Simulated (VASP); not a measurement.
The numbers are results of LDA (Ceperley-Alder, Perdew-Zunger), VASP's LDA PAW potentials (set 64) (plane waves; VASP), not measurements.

Input for VASP

**INCAR**
```
ALGO=Normal
EDIFF=1E-6
EDIFFG=-0.02
ENCUT=400
IBRION=2
ISIF=3
ISMEAR=1
LASPH=.TRUE.
LCHARG=.FALSE.
LMAXMIX=6
LREAL=.FALSE.
LWAVE=.FALSE.
NELM=100
NSW=60
PREC=Accurate
SIGMA=0.1
SYSTEM=TaSe2
```

### POSCAR
```
TaSe2
1
    1.6967686882     0.9796295704     6.3351337450
   -1.6967686882     0.9796295704     6.3351337450
    0.0000000000    -1.9592600629     6.3351337385
Ta Se
1 2
Direct
  0.0000000000   0.0000000000   0.0000000000
  0.2457755434   0.2457755434   0.2457755434
  0.7542244566   0.7542244566   0.7542244566
```

File KPOINTS:
```
Automatic mesh
0
G
 10 10 10
```

POTCAR, in this order: Ta_pv Se (LDA.64 set). Program: vasp_std.

**Question.** What will the output report for the number of irreducible k-points (NKPTS), number of bands (NBANDS), largest plane-wave count, number of space-group operations, FFT grid (NGX, NGY, NGZ)?

**Answer.** 
number of irreducible k-points (NKPTS): 116
number of bands (NBANDS): 15
largest plane-wave count: 1185
number of space-group operations: 12
FFT grid (NGX, NGY, NGZ): 48 × 48 × 48

The structure comes from a computed database's TaSe2 entry (R-3m); how it stands against other phases isn't given here. It was relaxed first, which changed the volume by -11 %. The start is the result of an earlier pass. The electron count is odd and the run is not spin-polarised, which forces a metal.
